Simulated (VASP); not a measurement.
OSZICAR of a VASP run on Mg₃₂O₃₁:

OSZICAR:
```
       N       E                     dE             d eps       ncg     rms          rms(c)
DAV:   1    -0.426068245177E+03   -0.42607E+03   -0.77128E+00   324   0.788E+00    0.162E+00
DAV:   2    -0.426139966645E+03   -0.71721E-01   -0.28355E-01   342   0.108E+00    0.104E+00
DAV:   3    -0.426122209665E+03    0.17757E-01   -0.15340E-02   348   0.282E-01    0.662E-01
DAV:   4    -0.426117669862E+03    0.45398E-02   -0.45480E-03   348   0.153E-01    0.428E-01
DAV:   5    -0.426116024399E+03    0.16455E-02   -0.55772E-04   351   0.877E-02    0.250E-01
DAV:   6    -0.426115442032E+03    0.58237E-03   -0.23231E-04   342   0.585E-02    0.141E-01
DAV:   7    -0.426115245937E+03    0.19609E-03   -0.63802E-05   348   0.320E-02    0.811E-02
DAV:   8    -0.426115177062E+03    0.68876E-04   -0.23215E-05   222   0.183E-02    0.484E-02
DAV:   9    -0.426115153498E+03    0.23563E-04   -0.11136E-05   177   0.126E-02    0.290E-02
DAV:  10    -0.426115145391E+03    0.81068E-05   -0.34743E-06   171   0.713E-03
   1 F= -.42611515E+03 E0= -.42611515E+03  d E =-.134170E-10
```

Q: Which electronic solver shows in the log?

A: It is blocked Davidson (ALGO = Normal, or the opening steps of other solvers). The INCAR had ALGO = Normal.

Q: Can the final energy be trusted as converged?

A: The run converged. It stopped with EDIFF = 1E-5, NELM = 50 (HSE06 screened hybrid, plane waves, VASP's PBE PAW potentials (set 64)).  The cell is charged, with a uniform compensating background. The supercell is sampled at Γ alone, which is coarse: total energies, pressure and levels can be off, energies of defects by several tenths of an eV.

The cell is a supercell with a defect, built from MgO (rock salt): vac_O, charge -2. The cell's shape comes from a PBE relaxation. The run is not spin-polarised, so no state with unpaired spins was tried.
